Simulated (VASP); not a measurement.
These are PBE GGA, VASP's PBE PAW potentials (set 64) (plane waves; VASP 6.6.1) values and carry that method's errors.

VASP ran on this input.

INCAR:
```
SYSTEM = NiGe
PREC = Accurate; ENCUT = 300; LREAL = .False.
LASPH = .True.
EDIFF = 1E-6; NELM = 100; ALGO = Normal
LMAXMIX = 4
ISMEAR = -1; SIGMA = 0.05
GGA = PE
ISIF = 2
LWAVE = .False.; LCHARG = .False.
```

### KPOINTS
```
Automatic mesh
0
Gamma
4 5 3
0 0 0
```

### POSCAR
```
NiGe
1
    5.2971390000     0.0000000000     0.0000000000
    0.0000000000     3.4298690000     0.0000000000
    0.0000000000     0.0000000000     5.7355290000
Ni Ge
4 4
Direct
  0.5055400000   0.2500000000   0.6907300000
  0.4944600000   0.7500000000   0.3092700000
  0.9944600000   0.7500000000   0.1907300000
  0.0055400000   0.2500000000   0.8092700000
  0.6896600000   0.2500000000   0.0869800000
  0.3103400000   0.7500000000   0.9130200000
  0.8103400000   0.7500000000   0.5869800000
  0.1896600000   0.2500000000   0.4130200000
```

POTCAR, in this order: Ni Ge_d (PBE.64 set). Program: vasp_std.

At this cut-off the stress carries a Pulay error, which pulls relaxed volumes low.

**Question.** What does the run give for the energy per atom (σ→0), pressure, largest force, band gap (on the k-mesh)?

**Answer.** 
```
Quantity                                                     Value
------------------------  ----------------------------------------
energy per atom (σ→0)                               -5.290 eV/atom
band gap (on the k-mesh)  none (metal, semimetal or under 0.01 eV)
pressure                                                  7.23 GPa
largest force                                           0.120 eV/Å
```

### OSZICAR
```
...
DAV:   8    -0.424279055938E+02   -0.11956E+00   -0.34351E+00  2412   0.112E+01    0.352E+00
DAV:   9    -0.423297884712E+02    0.98117E-01   -0.62769E-01  2424   0.728E+00    0.472E-01
DAV:  10    -0.423300318403E+02   -0.24337E-03   -0.43356E-02  2202   0.202E+00    0.280E-01
DAV:  11    -0.423298527868E+02    0.17905E-03   -0.31955E-03  2726   0.467E-01    0.116E-01
DAV:  12    -0.423298938485E+02   -0.41062E-04   -0.32151E-04  2336   0.135E-01    0.352E-02
DAV:  13    -0.423298811238E+02    0.12725E-04   -0.42320E-05  2897   0.612E-02    0.525E-03
DAV:  14    -0.423298813660E+02   -0.24223E-06   -0.96681E-06  1855   0.202E-02
   1 F= -.42329881E+02 E0= -.42319764E+02  d E =-.202338E-01
```

The structure comes from a computed database's NiGe entry; how it stands against other phases isn't given here. The cell was scaled from that entry's and not relaxed at this level, so the pressure reflects the chosen volume and is not a property of NiGe at rest. The k-mesh is coarse (spacing up to 0.37 per Å, 2π included), so the numbers may not be converged in it. The run is not spin-polarised, so no magnetic state was tried.
